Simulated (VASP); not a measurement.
All values below come from PBE GGA, VASP's PBE PAW potentials (set 64) (plane waves; VASP).

The input files of a VASP run:

### POSCAR
```
TiN(110) slab
1.0
  3.0045972811   0.0000000000   0.0000000000
  0.0000000000   4.2491418732   0.0000000000
  0.0000000000   0.0000000000  30.0553269356
Ti N
10 10
direct
  0.0000000000   0.0000000000   0.2803622652
  0.5000000000   0.5000000000   0.3214833693
  0.0000000000   0.0000000000   0.3740190732
  0.5000000000   0.5000000000   0.4254318174
  0.0000000000   0.0000000000   0.4757103083
  0.5000000000   0.5000000000   0.5242896917
  0.0000000000   0.0000000000   0.5745681826
  0.5000000000   0.5000000000   0.6259809268
  0.0000000000   0.0000000000   0.6785166307
  0.5000000000   0.5000000000   0.7196377348
  0.5000000000   0.0000000000   0.3239923486
  0.0000000000   0.5000000000   0.2755509783
  0.5000000000   0.0000000000   0.4246111666
  0.0000000000   0.5000000000   0.3750719663
  0.5000000000   0.0000000000   0.5252636326
  0.0000000000   0.5000000000   0.4747363674
  0.5000000000   0.0000000000   0.6249280337
  0.0000000000   0.5000000000   0.5753888334
  0.5000000000   0.0000000000   0.7244490217
  0.0000000000   0.5000000000   0.6760076514
```

### KPOINTS
```
Automatic mesh
0
Gamma
9 7 1
0 0 0
```

**INCAR**
```
NELM  =  100   ! most electronic steps
ALGO  =  Normal   ! blocked Davidson
PREC  =  Normal
NELMIN  =  4
LDIPOL  =  .TRUE.
EDIFF  =  1E-5   ! SCF stop (eV)
LWAVE  =  .TRUE.
IBRION  =  2
ISMEAR  =  1   ! Methfessel-Paxton
LCHARG  =  .FALSE.
ISIF  =  2   ! forces and stress, cell fixed
DIPOL  =  0.5 0.5 0.5
SYSTEM  =  TiN(110) slab
LASPH  =  .TRUE.
ENCUT  =  450   ! plane-wave cut-off (eV)
LMAXMIX  =  4   ! l cut-off of mixed one-centre charges
EDIFFG  =  -0.03   ! ionic stop
SIGMA  =  0.1
LREAL  =  Auto
GGA  =  PE   ! PBE
NSW  =  120
IDIPOL  =  3
```

POTCAR, in this order: Ti_sv N (PBE.64 set). Program: vasp_std.

What will the output report for the number of irreducible k-points (NKPTS), largest plane-wave count, number of space-group operations, FFT grid (NGX, NGY, NGZ)?

The number of irreducible k-points (NKPTS) is 20. The largest plane-wave count is 8362 and the number of space-group operations comes out as 8. The FFT grid (NGX, NGY, NGZ) comes out as 16 × 24 × 160.

The cell is a thin slab with vacuum, built from TiN (rock salt): (110) face.
